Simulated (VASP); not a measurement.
Calculation: PBE GGA, VASP's PBE PAW potentials (set 64) (plane waves; VASP).

VASP ran on this input.

**POSCAR**
```
HgPd
1.0
  3.0613900000   0.0000000000   0.0000000000
  0.0000000000   3.0613900000   0.0000000000
  0.0000000000   0.0000000000   3.7747700000
Hg Pd
1 1
Cartesian
  0.0000000000   0.0000000000   0.0000000000
  1.5306950000   1.5306950000   1.8873850000
```

### INCAR
```
ALGO=Normal
EDIFF=1E-6
ENCUT=400
GGA=PE
ISIF=2
ISMEAR=1
KGAMMA=.TRUE.
KSPACING=0.16
LASPH=.TRUE.
LCHARG=.FALSE.
LMAXMIX=6
LREAL=.FALSE.
LWAVE=.FALSE.
NELM=100
PREC=Accurate
SIGMA=0.1
SYSTEM=HgPd
```

POTCAR, in this order: Hg Pd (PBE.64 set). Program: vasp_std.

Output

### OUTCAR
```
 ion  position               nearest neighbor table
   1  0.000  0.000  0.000-   2 2.87   2 2.87   2 2.87   2 2.87   2 2.87   2 2.87   2 2.87   2 2.87
  LATTYP: Found a simple tetragonal cell.
 ALAT       =     3.0613900000
 C/A-ratio  =     1.2330248678
 Subroutine PRICEL returns:
 Original cell was already a primitive cell.
 Subroutine GETGRP returns: Found 16 space group operations
The static configuration has the point symmetry D_4h.
The dynamic configuration has the point symmetry D_4h.
 Subroutine INISYM returns: Found 16 space group operations
 Subroutine IBZKPT returns following result:
 Found    168 irreducible k-points:

 Following reciprocal coordinates:
            Coordinates               Weight
  0.000000  0.000000  0.000000      1.000000
  0.076923  0.000000  0.000000      4.000000
  0.153846  0.000000  0.000000      4.000000
  0.230769  0.000000  0.000000      4.000000
  0.307692  0.000000  0.000000      4.000000
  0.384615  0.000000  0.000000      4.000000
  0.461538  0.000000  0.000000      4.000000
  0.076923  0.076923  0.000000      4.000000
  0.153846  0.076923  0.000000      8.000000
...
```

File OSZICAR:
```
       N       E                     dE             d eps       ncg     rms          rms(c)
DAV:   1     0.123750743009E+03    0.12375E+03   -0.10383E+04  5223   0.118E+03
DAV:   2    -0.387218145894E+01   -0.12762E+03   -0.12265E+03  5271   0.299E+02
DAV:   3    -0.601870208251E+01   -0.21465E+01   -0.21421E+01  6188   0.460E+01
DAV:   4    -0.602612106516E+01   -0.74190E-02   -0.74186E-02  5712   0.231E+00
DAV:   5    -0.602621206003E+01   -0.90995E-04   -0.90994E-04  6426   0.288E-01    0.837E+00
DAV:   6    -0.574371154302E+01    0.28250E+00   -0.82615E-01  5875   0.154E+01    0.691E+00
DAV:   7    -0.571269712208E+01    0.31014E-01   -0.20133E-01  5152   0.472E+00    0.327E+00
DAV:   8    -0.570287399541E+01    0.98231E-02   -0.32039E-02  5817   0.239E+00    0.108E+00
DAV:   9    -0.570211487212E+01    0.75912E-03   -0.56533E-03  5537   0.117E+00    0.116E-01
DAV:  10    -0.570210362400E+01    0.11248E-04   -0.15643E-04  5817   0.110E-01    0.571E-02
DAV:  11    -0.570211437625E+01   -0.10752E-04   -0.25514E-05  5537   0.618E-02    0.537E-03
DAV:  12    -0.570211427466E+01    0.10159E-06   -0.16084E-06  3824   0.193E-02
   1 F= -.57021143E+01 E0= -.57022307E+01  d E =0.349291E-03
```

### OUTCAR
```
------------------------ aborting loop because EDIFF is reached ----------------------------------------
  FORCE on cell =-STRESS in cart. coord.  units (eV):
  Direction    XX          YY          ZZ          XY          YZ          ZX
  --------------------------------------------------------------------------------------
  Total        0.5458169      0.5458169      0.6539724      0.0000000      0.0000000      0.0000000
  in kB       24.7189347     24.7189347     29.6170774      0.0000000      0.0000000      0.0000000
  external PRESSURE =      26.3516489 kB  Pullay stress =       0.0000000 kB
  volume of cell :       35.38
      direct lattice vectors                 reciprocal lattice vectors
     3.061390000  0.000000000  0.000000000     0.326649006  0.000000000  0.000000000
     0.000000000  3.061390000  0.000000000     0.000000000  0.326649006  0.000000000
     0.000000000  0.000000000  3.774770000     0.000000000  0.000000000  0.264916803
 POSITION                                       TOTAL-FORCE (eV/Angst)
 -----------------------------------------------------------------------------------
      0.00000      0.00000      0.00000         0.000000      0.000000      0.000000
      1.53069      1.53069      1.88739         0.000000      0.000000      0.000000
 -----------------------------------------------------------------------------------
    total drift:                               -0.000000      0.000000      0.000000
  FREE ENERGIE OF THE ION-ELECTRON SYSTEM (eV)
  ---------------------------------------------------
  free  energy   TOTEN  =        -5.7021142747 eV

  energy  without entropy=       -5.7024635661  energy(sigma->0) =       -5.70223071
```
(Selected blocks of OUTCAR.)

The structure comes from a computed database's HgPd entry (P4/mmm); how it stands against other phases isn't given here. The cell was not relaxed at this level. The run is one of a series of settings (KGAMMA = .TRUE., KSPACING = 0.16, KPOINTS file removed against the base run), some of them coarse on purpose.
